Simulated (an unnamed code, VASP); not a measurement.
# Si5B4O16 (amorphous 71SiO2-29B2O3 (mol %)): VASP beside the unnamed code, part 2 of 2

One calculation is typed for both programs; each brings its own data sets. How far apart do they land? Of the first pair: The structure shown is the start of the unnamed-code relaxation below; VASP solves that cell, so the two are compared at the walk's first step.

VASP 6.6.1 and the unnamed code.

So far. Step 3 (VASP: single point, PBE, start cell, pair 1): The run ends at a pressure of -4.97 GPa, with forces up to 5.1 eV/Å.

### Step 4. Differences

Known differences besides the potentials themselves: the cutoff is 420 eV in the unnamed code and 520 eV in VASP (PREC = Accurate, projectors in real space). Total energies have different zeros and are not compared.

Forces on 9 of the 100 atoms, those with the largest forces and the largest differences (eV/Å; atoms numbered as in POSCAR):

```csv
atom,"unnamed code x, y, z","VASP x, y, z"
Si3,"0.077, -1.948, 1.158","0.101, -1.908, 1.145"
Si6,"1.926, -1.338, 0.809","1.879, -1.314, 0.769"
Si7,"1.855, 0.861, -0.076","1.832, 0.864, -0.098"
Si11,"-3.875, -0.748, -0.721","-3.827, -0.737, -0.734"
B22,"-0.133, 0.396, 1.054","-0.113, 0.365, 0.973"
B31,"-1.582, -1.375, 0.731","-1.603, -1.352, 0.761"
B32,"0.749, -4.095, 2.908","0.751, -4.099, 2.895"
B36,"1.160, 0.619, -1.009","1.123, 0.595, -0.960"
O38,"0.914, -1.673, 0.556","0.908, -1.657, 0.564"
```

The forces differ by 18 meV/Å r.m.s., which is 2.4 % of the r.m.s. force of 0.745 eV/Å (both taken over all components).

### Step 5. The unnamed code: relaxation, PBE

This run makes the geometry at which the two programs are then compared. The cell compared in this pair holds 1308.05 Å³, against 1412.35 Å³ for the pair before.

The structure compared here is the end of the unnamed-code relaxation.

This is the run of step 2 again, met here at its other cell.

### Step 6. VASP: single point, PBE, relaxed cell, pair 2

The same cell, functional, mesh and smearing now go to VASP, with its own data sets.

Contents of INCAR:

```
SYSTEM = Si5B4O16
PREC = Accurate
ENCUT = 600
EDIFF = 1E-06
NELM = 120
ISMEAR = -1
SIGMA = 0.025
LREAL = Auto
ALGO = Normal
GGA = PE
NBANDS = 328
LORBIT = 11
LWAVE = .FALSE.
LCHARG = .FALSE.
ISIF = 2
LASPH = .TRUE.
GGA_COMPAT = .FALSE.
EFERMI = MIDGAP
NCORE = 2
```

Contents of POSCAR:

```
Si5B4O16
1.0
   11.1698700000     -0.1536220000     -0.0768130000
   -0.1536220000     10.6918900000     -0.1831510000
   -0.0768130000     -0.1831510000     10.9585660000
Si B O
20 16 64
Direct
    0.9045000000      0.5578300000      0.9436400000
    0.0006700000      0.3409800000      0.5357800000
    0.1891300000      0.8323400000      0.9047600000
    0.4920700000      0.8839800000      0.5081200000
    0.3708000000      0.3189200000      0.5123000000
    0.1292300000      0.8033900000      0.3998300000
    0.0942600000      0.0603500000      0.5293500000
    0.4896400000      0.1274300000      0.6705700000
    0.3669200000      0.8129000000      0.2475200000
    0.3986800000      0.5586300000      0.0822800000
    0.8435400000      0.0086900000      0.6235900000
    0.6478800000      0.4799800000      0.9734900000
    0.2409200000      0.3124300000      0.1124000000
    0.4858200000      0.5597600000      0.4669800000
    0.7861400000      0.8318700000      0.1952800000
    0.6322600000      0.5415000000      0.6962100000
    0.6426000000      0.2390600000      0.3217900000
    0.9831700000      0.2968900000      0.0399500000
    0.6478400000      0.0118000000      0.0237800000
    0.9480700000      0.5953800000      0.4502700000
    0.6919900000      0.7853300000      0.6259100000
    0.1571100000      0.2111900000      0.8980700000
    0.4052200000      0.9282100000      0.0254300000
    0.7110700000      0.6270200000      0.3412200000
    0.3788100000      0.2125700000      0.2987700000
    0.7799000000      0.0241700000      0.3766800000
    0.7458200000      0.3560600000      0.5416900000
    0.1890100000      0.4211000000      0.6788900000
    0.2571500000      0.1056700000      0.7141700000
    0.9424900000      0.6707400000      0.7147100000
[... 64 atom lines left out ...]
    0.9703900000      0.7938400000      0.7553300000
    0.0530300000      0.1994000000      0.4978700000
    0.3203100000      0.8871800000      0.9400500000
    0.6938400000      0.8929600000      0.1008300000
    0.3379800000      0.5895800000      0.9507100000
    0.0858800000      0.9497400000      0.4242000000
```

Contents of KPOINTS:

```
Automatic mesh
0
Gamma
1 1 1
0 0 0
```

The projector-augmented-wave data sets are Si, B and O (PBE family, release 64).

On the command line:

```bash
$ mpirun -np 8 vasp_gam
```

Numbers of over 12 decimals in the logs are rounded to 6 here.

Log:

```text
[... set-up lines as in an earlier step ...]
 entering main loop
       N       E                     dE             d eps       ncg     rms          rms(c)
DAV:   1     0.512538823562E+04    0.51254E+04   -0.32834E+05   672   0.171E+03
DAV:   2    -0.414021710957E+03   -0.55394E+04   -0.53373E+04   808   0.399E+02
DAV:   3    -0.871376458283E+03   -0.45735E+03   -0.45401E+03   784   0.121E+02
DAV:   4    -0.880854709967E+03   -0.94783E+01   -0.94384E+01   776   0.187E+01
[...]
DAV:  17    -0.787534005990E+03    0.12765E-04   -0.76476E-05   832   0.356E-02    0.111E-02
DAV:  18    -0.787534009051E+03   -0.30607E-05   -0.59596E-05   752   0.176E-02    0.150E-02
DAV:  19    -0.787534008698E+03    0.35319E-06   -0.30635E-06   592   0.423E-03
   1 F= -.78753401E+03 E0= -.78753401E+03  d E =0.000000E+00
```

OUTCAR, selected parts (step 6):

```text
  FREE ENERGIE OF THE ION-ELECTRON SYSTEM (eV)
  ---------------------------------------------------
  free  energy   TOTEN  =      -787.5340086979 eV

  energy  without entropy=     -787.5340086979  energy(sigma->0) =     -787.53400870
```

The run ends at a pressure of -0.12 GPa, with forces up to 0.082 eV/Å.

### Step 7. Comparison

What differs besides the data sets and the points named for the pairs above, as far as they apply: the cutoff is 420 eV in the unnamed code and 600 eV in VASP (PREC = Accurate, projectors in real space). Total energies have different zeros and are not compared.

The two programs side by side:

| quantity | unnamed code | VASP | difference |
| --- | --- | --- | --- |
| pressure (GPa) | 0.00 | -0.12 | +0.12 |
| gap on the k mesh (eV) | 4.450 | 4.440 | +0.010 |

Forces on 7 of the 100 atoms, those with the largest forces and the largest differences (eV/Å; atoms numbered as in POSCAR):

| atom | unnamed code x, y, z | VASP x, y, z |
| --- | --- | --- |
| Si4 | 0.012, -0.001, -0.001 | 0.052, 0.028, -0.051 |
| Si6 | 0.004, 0.002, -0.001 | -0.051, 0.033, -0.055 |
| Si11 | 0.001, -0.002, -0.001 | 0.072, 0.011, 0.005 |
| Si14 | 0.002, -0.006, -0.008 | -0.003, 0.008, -0.079 |
| Si17 | 0.001, -0.007, 0.003 | -0.063, -0.039, 0.029 |
| B22 | 0.003, 0.000, 0.000 | 0.003, -0.022, -0.071 |
| B25 | -0.002, 0.002, -0.004 | 0.016, -0.049, -0.050 |

The forces differ by 22 meV/Å r.m.s., where the r.m.s. force is 0.004 eV/Å in the unnamed code and 0.022 eV/Å in VASP: the atoms lie near their places of rest in the unnamed code, so a percentage would say little (all taken over all components). A gap on the mesh is an upper bound, since the band edges may lie between its points.

### Step 8. What came out

* r.m.s. force difference (single point, PBE, start cell, pair 1): 2.4 % of the r.m.s. force
* r.m.s. force difference (single point, PBE, relaxed cell, pair 2): 22 meV/Å

**Reading.** The r.m.s. force difference is 22 meV/Å (single point, PBE, relaxed cell, pair 2), beyond the 12 meV/Å picked in this series as the mark of a large difference. What causes the difference of the single point, PBE, relaxed cell, pair 2 pair stays open here. Such differences can come from data sets, numerical settings and the points named under the comparisons, not from the functional's error against experiment.

[Lines on the potential files, build, host, timing and source positions are cut from VASP's logs without a mark.]

[Logs are printed without paths, hosts, clocks, repeated set-up lines and the standing remarks that a program may print on its own settings, such as how far it seeks lower states.]

[Hosts, paths, dates, database ids (printed as entryN), source tags and the programs' standing remarks are cut or masked in the printed files.]

[VASP runs that did not converge can be left out without a line of their own.]
